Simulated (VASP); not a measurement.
All values below come from r2SCAN meta-GGA, VASP's PBE PAW potentials (set 64) (plane waves; VASP).

Input for VASP

### POSCAR
```
Al3GaN4
4.4013740
  1.0000000946   0.0000000000   0.0000000000
  0.0000000000   1.0000000946   0.0000000000
  0.0000000000   0.0000000000   1.0000000946
Al Ga N
3 1 4
Cartesian
  0.5000000473   0.5000000473   0.0000000000
  0.0000000000   0.5000000473   0.5000000473
  0.5000000473   0.0000000000   0.5000000473
  0.0000000000   0.0000000000   0.0000000000
  0.7440049305   0.7440049305   0.2559951641
  0.7440049305   0.2559951641   0.7440049305
  0.2559951641   0.2559951641   0.2559951641
  0.2559951641   0.7440049305   0.7440049305
```

KPOINTS:
```
Regular mesh
0
Gamma
  6 6 6
0 0 0
```

File KPOINTS_OPT:
```
k-points along high-symmetry lines
10
Line-mode
Reciprocal
  0.000000   0.000000   0.000000 ! GAMMA
  0.000000   0.500000   0.000000 ! X

  0.000000   0.500000   0.000000 ! X
  0.500000   0.500000   0.000000 ! M

  0.500000   0.500000   0.000000 ! M
  0.000000   0.000000   0.000000 ! GAMMA

  0.000000   0.000000   0.000000 ! GAMMA
  0.500000   0.500000   0.500000 ! R

  0.500000   0.500000   0.500000 ! R
  0.000000   0.500000   0.000000 ! X

  0.500000   0.500000   0.500000 ! R
  0.500000   0.500000   0.000000 ! M
```

**INCAR**
```
NELM = 100
ISIF = 2   ! forces and stress, cell fixed
LASPH = .True.
PREC = Accurate
ALGO = Normal
LORBIT = 11
LREAL = .False.
LMIXTAU = .True.
NEDOS = 601   ! DOS grid
ISMEAR = -5
ENCUT = 520
LMAXMIX = 4   ! l cut-off of mixed one-centre charges
LWAVE = .False.
LCHARG = .False.
SYSTEM = Al3GaN4
METAGGA = R2SCAN
EDIFF = 1E-7   ! SCF stop (eV)
```

POTCAR, in this order: Al Ga_d N (PBE.64 set). Program: vasp_std.

Output

**OSZICAR**
```
       N       E                     dE             d eps       ncg     rms          rms(c)
DAV:   1     0.324505616912E+03    0.32451E+03   -0.20787E+04  1096   0.208E+03
DAV:   2    -0.502949590342E+02   -0.37480E+03   -0.36261E+03  1246   0.479E+02
DAV:   3    -0.955640806176E+02   -0.45269E+02   -0.44824E+02  1198   0.148E+02
DAV:   4    -0.974637624399E+02   -0.18997E+01   -0.18929E+01  1404   0.324E+01
DAV:   5    -0.975047775680E+02   -0.41015E-01   -0.40956E-01  1344   0.432E+00    0.171E+01
DAV:   6    -0.799275791945E+02    0.17577E+02   -0.32609E+01  1568   0.607E+01    0.720E+00
DAV:   7    -0.785609491303E+02    0.13666E+01   -0.24114E+00  1164   0.125E+01    0.404E+00
DAV:   8    -0.827088621089E+02   -0.41479E+01   -0.34828E+00  1298   0.142E+01    0.305E+00
DAV:   9    -0.788286156124E+02    0.38802E+01   -0.20206E+00  1120   0.992E+00    0.492E-01
DAV:  10    -0.794293421672E+02   -0.60073E+00   -0.33343E-01  1102   0.541E+00    0.323E-01
DAV:  11    -0.793926873365E+02    0.36655E-01   -0.47348E-02  1222   0.219E+00    0.389E-01
DAV:  12    -0.794085002096E+02   -0.15813E-01   -0.11994E-02  1282   0.135E+00    0.289E-01
DAV:  13    -0.794341743816E+02   -0.25674E-01   -0.93889E-03  1072   0.831E-01    0.124E-01
DAV:  14    -0.794371352410E+02   -0.29609E-02   -0.16349E-03  1158   0.394E-01    0.500E-02
DAV:  15    -0.794372377752E+02   -0.10253E-03   -0.59888E-04  1380   0.374E-01    0.186E-02
DAV:  16    -0.794375162790E+02   -0.27850E-03   -0.87230E-05  1128   0.102E-01    0.806E-03
DAV:  17    -0.794374707808E+02    0.45498E-04   -0.49278E-05  1364   0.518E-02    0.922E-03
DAV:  18    -0.794375296183E+02   -0.58838E-04   -0.17619E-05  1212   0.512E-02    0.509E-03
DAV:  19    -0.794375331635E+02   -0.35452E-05   -0.53259E-06  1534   0.242E-02    0.261E-03
DAV:  20    -0.794375357223E+02   -0.25588E-05   -0.95824E-07  1092   0.941E-03    0.108E-03
DAV:  21    -0.794375359062E+02   -0.18391E-06   -0.17418E-07   832   0.762E-03    0.841E-04
DAV:  22    -0.794375359889E+02   -0.82685E-07   -0.65032E-08   602   0.375E-03
   1 F= -.79437536E+02 E0= -.79437536E+02  d E =0.000000E+00
       N       E                     dE             ncg
       N       E                     dE             ncg
       N       E                     dE             ncg
```

### OUTCAR
```
------------------------ aborting loop because EDIFF is reached ----------------------------------------
  FORCE on cell =-STRESS in cart. coord.  units (eV):
  Direction    XX          YY          ZZ          XY          YZ          ZX
  --------------------------------------------------------------------------------------
  Total       -0.0175836     -0.0175836     -0.0175836     -0.0000000     -0.0000000      0.0000000
  in kB       -0.3304100     -0.3304100     -0.3304100     -0.0000000     -0.0000000      0.0000000
  external PRESSURE =      -0.3304100 kB  Pullay stress =       0.0000000 kB
  volume of cell :       85.26
      direct lattice vectors                 reciprocal lattice vectors
     4.401374416  0.000000000  0.000000000     0.227201757  0.000000000  0.000000000
     0.000000000  4.401374416  0.000000000     0.000000000  0.227201757  0.000000000
     0.000000000  0.000000000  4.401374416     0.000000000  0.000000000  0.227201757
 POSITION                                       TOTAL-FORCE (eV/Angst)
 -----------------------------------------------------------------------------------
      2.20069      2.20069      0.00000         0.000000      0.000000      0.000000
      0.00000      2.20069      2.20069         0.000000      0.000000      0.000000
      2.20069      0.00000      2.20069        -0.000000      0.000000     -0.000000
      0.00000      0.00000      0.00000         0.000000      0.000000      0.000000
      3.27464      3.27464      1.12673         0.008267      0.008267     -0.008267
      3.27464      1.12673      3.27464         0.008267     -0.008267      0.008267
      1.12673      1.12673      1.12673        -0.008267     -0.008267     -0.008267
      1.12673      3.27464      3.27464        -0.008267      0.008267      0.008267
 -----------------------------------------------------------------------------------
    total drift:                                0.000000      0.000000      0.000000
  FREE ENERGIE OF THE ION-ELECTRON SYSTEM (eV)
  ---------------------------------------------------
  free  energy   TOTEN  =       -79.4375359889 eV

  energy  without entropy=      -79.4375359889  energy(sigma->0) =      -79.43753599

 total charge

# of ion       s       p       d       tot
------------------------------------------
    1        0.370   0.452   0.000   0.822
    2        0.370   0.452   0.000   0.822
    3        0.370   0.452   0.000   0.822
    4        0.754   0.896  10.192  11.842
    5        1.231   2.636   0.000   3.867
    6        1.231   2.636   0.000   3.867
    7        1.231   2.636   0.000   3.867
    8        1.231   2.636   0.000   3.867
--------------------------------------------------
tot          6.788  12.797  10.192  29.776
```
(Selected blocks of OUTCAR.)

The structure comes from a computed database's Al3GaN4 entry (P-43m); how it stands against other phases isn't given here. The cell is held fixed in this run; the small residual pressure (-0.33 kB) shows that it lies close to equilibrium at this level.
